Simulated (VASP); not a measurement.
Input:

```yaml
crystal:
  lattice:
    - [0.00000, 2.47307, 2.49165]
    - [2.47694, 0.00000, 2.49165]
    - [2.47694, 2.47307, 0.00000]
  atoms:
    - { symbol: Pb, position: [0.00000, 0.00000, 0.00000] }
```

Level of theory: PBE GGA, VASP's PBE PAW potentials (set 64) (plane waves; VASP). Run with 400 eV cut-off, 11×11×11 Γ-centred mesh, first-order Methfessel-Paxton smearing of 0.10 eV, potentials Pb_d.

Unless said otherwise, spin-orbit coupling is left out, though it shifts the bands of the heavy elements here.

Q: Estimate the energy per atom (σ→0), pressure, band gap (on the k-mesh) with the smallest direct gap where there is one.

A: 
```yaml
band gap (on the k-mesh): none (metal, semimetal or under 0.01 eV)
energy per atom (σ→0): -3.558 eV/atom
pressure: 1.85 GPa
```

The absolute energy has meaning only against runs of the same code, potentials and settings.

The compound is Pb in the fcc structure. The cell was not relaxed at this level, and the lattice is slightly strained from cubic to orthorhombic.
